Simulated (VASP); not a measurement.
OSZICAR of a VASP run on Al35N35:

**OSZICAR**
```
...
RMM:   9    -0.494842547475E+03    0.24063E-04   -0.14508E-04   651   0.222E-02    0.729E-02
RMM:  10    -0.494842534758E+03    0.12717E-04   -0.46032E-05   538   0.146E-02    0.220E-02
RMM:  11    -0.494842538641E+03   -0.38834E-05   -0.12834E-05   441   0.792E-03
  10 F= -.49484254E+03 E0= -.49483084E+03  d E =-.372901E-01  mag=     2.0000
       N       E                     dE             d eps       ncg     rms          rms(c)
DAV:   1    -0.494842555843E+03   -0.21085E-04   -0.28970E-03   784   0.136E-01    0.479E-02
RMM:   2    -0.494842573060E+03   -0.17217E-04   -0.24806E-04   692   0.263E-02    0.113E-01
RMM:   3    -0.494842546132E+03    0.26928E-04   -0.68284E-05   542   0.156E-02    0.186E-02
RMM:   4    -0.494842551876E+03   -0.57446E-05   -0.15067E-05   446   0.695E-03
  11 F= -.49484255E+03 E0= -.49483095E+03  d E =-.373033E-01  mag=     2.0000
       N       E                     dE             d eps       ncg     rms          rms(c)
DAV:   1    -0.494865261370E+03   -0.22715E-01   -0.35539E+00   718   0.487E+00    0.134E+00
RMM:   2    -0.494862918521E+03    0.23428E-02   -0.19568E-01   712   0.799E-01    0.236E+00
RMM:   3    -0.494857790195E+03    0.51283E-02   -0.45949E-02   714   0.414E-01    0.242E-01
RMM:   4    -0.494859901246E+03   -0.21111E-02   -0.67378E-03   713   0.168E-01    0.382E-01
RMM:   5    -0.494859330867E+03    0.57038E-03   -0.18819E-03   714   0.966E-02    0.321E-01
RMM:   6    -0.494859146257E+03    0.18461E-03   -0.93899E-04   716   0.594E-02    0.500E-02
RMM:   7    -0.494859196793E+03   -0.50536E-04   -0.22542E-04   693   0.276E-02    0.284E-02
RMM:   8    -0.494859204996E+03   -0.82030E-05   -0.43892E-05   530   0.140E-02
  12 F= -.49485920E+03 E0= -.49484968E+03  d E =-.166531E-01  mag=     2.0000
       N       E                     dE             d eps       ncg     rms          rms(c)
DAV:   1    -0.494859837243E+03   -0.64045E-03   -0.11565E-01   792   0.879E-01    0.333E-01
RMM:   2    -0.494860201479E+03   -0.36424E-03   -0.11207E-02   712   0.174E-01    0.685E-01
RMM:   3    -0.494859365736E+03    0.83574E-03   -0.31164E-03   714   0.102E-01    0.103E-01
RMM:   4    -0.494859556568E+03   -0.19083E-03   -0.68913E-04   708   0.447E-02    0.981E-02
RMM:   5    -0.494859546060E+03    0.10508E-04   -0.87707E-05   615   0.245E-02    0.189E-02
RMM:   6    -0.494859553077E+03   -0.70164E-05   -0.28662E-05   484   0.972E-03
  13 F= -.49485955E+03 E0= -.49485035E+03  d E =-.170012E-01  mag=     2.0000
       N       E                     dE             d eps       ncg     rms          rms(c)
DAV:   1    -0.494866303104E+03   -0.67570E-02   -0.18929E+00   712   0.349E+00    0.702E-01
RMM:   2    -0.494866659157E+03   -0.35605E-03   -0.66758E-02   712   0.496E-01    0.994E-01
RMM:   3    -0.494866240711E+03    0.41845E-03   -0.11590E-02   713   0.224E-01    0.171E-01
RMM:   4    -0.494866439111E+03   -0.19840E-03   -0.28227E-03   713   0.986E-02    0.226E-01
RMM:   5    -0.494866113050E+03    0.32606E-03   -0.72079E-04   713   0.600E-02    0.107E-01
RMM:   6    -0.494866111043E+03    0.20064E-05   -0.29205E-04   714   0.336E-02    0.444E-02
RMM:   7    -0.494866108928E+03    0.21158E-05   -0.80618E-05   590   0.163E-02
  14 F= -.49486611E+03 E0= -.49485852E+03  d E =-.655585E-02  mag=     2.0000
       N       E                     dE             d eps       ncg     rms          rms(c)
DAV:   1    -0.494866145308E+03   -0.34265E-04   -0.94521E-03   840   0.248E-01    0.741E-02
RMM:   2    -0.494866159816E+03   -0.14507E-04   -0.63004E-04   712   0.438E-02    0.126E-01
RMM:   3    -0.494866134860E+03    0.24956E-04   -0.13584E-04   616   0.228E-02    0.310E-02
RMM:   4    -0.494866136002E+03   -0.11424E-05   -0.42559E-05   503   0.104E-02
  15 F= -.49486614E+03 E0= -.49485871E+03  d E =-.658293E-02  mag=     2.0000
       N       E                     dE             d eps       ncg     rms          rms(c)
DAV:   1    -0.494869310442E+03   -0.31756E-02   -0.13162E+00   712   0.286E+00    0.322E-01
RMM:   2    -0.494870381817E+03   -0.10714E-02   -0.25010E-02   712   0.334E-01    0.385E-01
RMM:   3    -0.494870439355E+03   -0.57538E-04   -0.33149E-03   713   0.130E-01    0.114E-01
RMM:   4    -0.494870381034E+03    0.58321E-04   -0.11946E-03   714   0.647E-02    0.148E-01
RMM:   5    -0.494870232555E+03    0.14848E-03   -0.41624E-04   715   0.410E-02    0.731E-02
RMM:   6    -0.494870218522E+03    0.14032E-04   -0.15845E-04   678   0.249E-02    0.288E-02
RMM:   7    -0.494870220922E+03   -0.24000E-05   -0.40729E-05   527   0.116E-02
  16 F= -.49487022E+03 E0= -.49486326E+03  d E =-.408492E-02  mag=     2.0000
       N       E                     dE             d eps       ncg     rms          rms(c)
DAV:   1    -0.494870315619E+03   -0.97097E-04   -0.57197E-02   816   0.597E-01    0.803E-02
RMM:   2    -0.494870360138E+03   -0.44519E-04   -0.12393E-03   712   0.727E-02    0.993E-02
RMM:   3    -0.494870364250E+03   -0.41122E-05   -0.17618E-04   694   0.296E-02    0.321E-02
RMM:   4    -0.494870362786E+03    0.14644E-05   -0.73741E-05   572   0.152E-02
  17 F= -.49487036E+03 E0= -.49486388E+03  d E =-.422678E-02  mag=     2.0000
       N       E                     dE             d eps       ncg     rms          rms(c)
DAV:   1    -0.494871823071E+03   -0.14588E-02   -0.10446E+00   712   0.251E+00    0.212E-01
RMM:   2    -0.494872922477E+03   -0.10994E-02   -0.17634E-02   712   0.286E-01    0.194E-01
RMM:   3    -0.494873025666E+03   -0.10319E-03   -0.23912E-03   721   0.105E-01    0.855E-02
RMM:   4    -0.494872941816E+03    0.83850E-04   -0.63643E-04   713   0.505E-02    0.989E-02
RMM:   5    -0.494872882446E+03    0.59371E-04   -0.28766E-04   719   0.321E-02    0.655E-02
RMM:   6    -0.494872864771E+03    0.17675E-04   -0.11108E-04   670   0.214E-02    0.200E-02
RMM:   7    -0.494872867442E+03   -0.26715E-05   -0.25902E-05   475   0.950E-03
  18 F= -.49487287E+03 E0= -.49486656E+03  d E =-.250466E-02  mag=     2.0000
       N       E                     dE             d eps       ncg     rms          rms(c)
DAV:   1    -0.494872893623E+03   -0.28852E-04   -0.31655E-02   800   0.438E-01    0.483E-02
RMM:   2    -0.494872927694E+03   -0.34071E-04   -0.62305E-04   712   0.528E-02    0.541E-02
RMM:   3    -0.494872932295E+03   -0.46009E-05   -0.87919E-05   615   0.204E-02    0.216E-02
RMM:   4    -0.494872930548E+03    0.17467E-05   -0.31947E-05   487   0.101E-02
  19 F= -.49487293E+03 E0= -.49486688E+03  d E =-.256776E-02  mag=     2.0000
       N       E                     dE             d eps       ncg     rms          rms(c)
DAV:   1    -0.494873462317E+03   -0.53002E-03   -0.76350E-01   712   0.208E+00    0.145E-01
RMM:   2    -0.494874222759E+03   -0.76044E-03   -0.11509E-02   712   0.225E-01    0.112E-01
RMM:   3    -0.494874263355E+03   -0.40596E-04   -0.15456E-03   719   0.807E-02    0.622E-02
RMM:   4    -0.494874187043E+03    0.76312E-04   -0.38308E-04   713   0.396E-02    0.614E-02
RMM:   5    -0.494874172989E+03    0.14054E-04   -0.19763E-04   674   0.250E-02    0.692E-02
RMM:   6    -0.494874147119E+03    0.25870E-04   -0.77583E-05   603   0.170E-02    0.134E-02
RMM:   7    -0.494874150016E+03   -0.28969E-05   -0.17117E-05   454   0.785E-03
  20 F= -.49487415E+03 E0= -.49486825E+03  d E =-.121947E-02  mag=     2.0000
       N       E                     dE             d eps       ncg     rms          rms(c)
DAV:   1    -0.494874151753E+03   -0.46338E-05   -0.19618E-03   792   0.106E-01    0.146E-02
RMM:   2    -0.494874154534E+03   -0.27810E-05   -0.46514E-05   511   0.136E-02    0.233E-02
RMM:   3    -0.494874153916E+03    0.61816E-06   -0.74298E-06   405   0.568E-03    0.890E-03
RMM:   4    -0.494874153576E+03    0.33941E-06   -0.26583E-06   323   0.290E-03
  21 F= -.49487415E+03 E0= -.49486828E+03  d E =-.122303E-02  mag=     2.0000
       N       E                     dE             d eps       ncg     rms          rms(c)
DAV:   1    -0.494874579766E+03   -0.42585E-03   -0.41955E-01   712   0.143E+00    0.122E-01
RMM:   2    -0.494874935195E+03   -0.35543E-03   -0.62083E-03   712   0.155E-01    0.114E-01
RMM:   3    -0.494874986783E+03   -0.51588E-04   -0.88568E-04   721   0.578E-02    0.587E-02
RMM:   4    -0.494874955071E+03    0.31712E-04   -0.26077E-04   701   0.293E-02    0.711E-02
RMM:   5    -0.494874916867E+03    0.38204E-04   -0.10506E-04   619   0.185E-02    0.328E-02
RMM:   6    -0.494874912591E+03    0.42765E-05   -0.39977E-05   521   0.117E-02
  22 F= -.49487491E+03 E0= -.49486905E+03  d E =-.759014E-03  mag=     2.0000
       N       E                     dE             d eps       ncg     rms          rms(c)
DAV:   1    -0.494874917577E+03   -0.70982E-06   -0.14624E-02   776   0.266E-01    0.287E-02
RMM:   2    -0.494874928600E+03   -0.11024E-04   -0.23108E-04   711   0.302E-02    0.259E-02
RMM:   3    -0.494874932289E+03   -0.36888E-05   -0.34239E-05   470   0.118E-02    0.144E-02
RMM:   4    -0.494874931615E+03    0.67443E-06   -0.12394E-05   446   0.603E-03
  23 F= -.49487493E+03 E0= -.49486913E+03  d E =-.778038E-03  mag=     2.0000
       N       E                     dE             d eps       ncg     rms          rms(c)
DAV:   1    -0.494875129816E+03   -0.19753E-03   -0.27173E-01   712   0.116E+00    0.114E-01
RMM:   2    -0.494875363570E+03   -0.23375E-03   -0.45564E-03   712   0.132E-01    0.111E-01
RMM:   3    -0.494875400293E+03   -0.36723E-04   -0.66500E-04   720   0.496E-02    0.518E-02
RMM:   4    -0.494875376165E+03    0.24129E-04   -0.18949E-04   677   0.249E-02    0.576E-02
RMM:   5    -0.494875348598E+03    0.27567E-04   -0.68255E-05   581   0.156E-02    0.243E-02
RMM:   6    -0.494875347551E+03    0.10467E-05   -0.28762E-05   478   0.989E-03
  24 F= -.49487535E+03 E0= -.49486965E+03  d E =-.415936E-03  mag=     2.0000
```

### Question
Which electronic solver shows in the log?

### Answer
Both blocked Davidson (DAV) and RMM-DIIS (RMM): each ionic step shown in full opens with a Davidson step and goes on with RMM-DIIS. The INCAR had ALGO = Fast.

### Question
How was spin treated?

### Answer
Collinear spin (ISPIN = 2): the summary line carries one mag value, 2.00 μB in the cell.

### Question
Can the final energy be trusted as converged?

### Answer
Self-consistency was reached. It stopped with EDIFF = 1E-5, NELM = 100, NSW = 60 and EDIFFG = -0.03 after 24 ionic steps (PBE GGA, plane waves, VASP's PBE PAW potentials (set 64)).  The cell is charged, with a uniform compensating background. The supercell is sampled at Γ alone, which is coarse: total energies, pressure and levels can be off, energies of defects by several tenths of an eV.

The cell is a supercell with a defect, built from AlN (wurtzite): vac_Al-vac_N, charge -2. The total moment is imposed (NUPDOWN), so this need not be the lowest spin state.
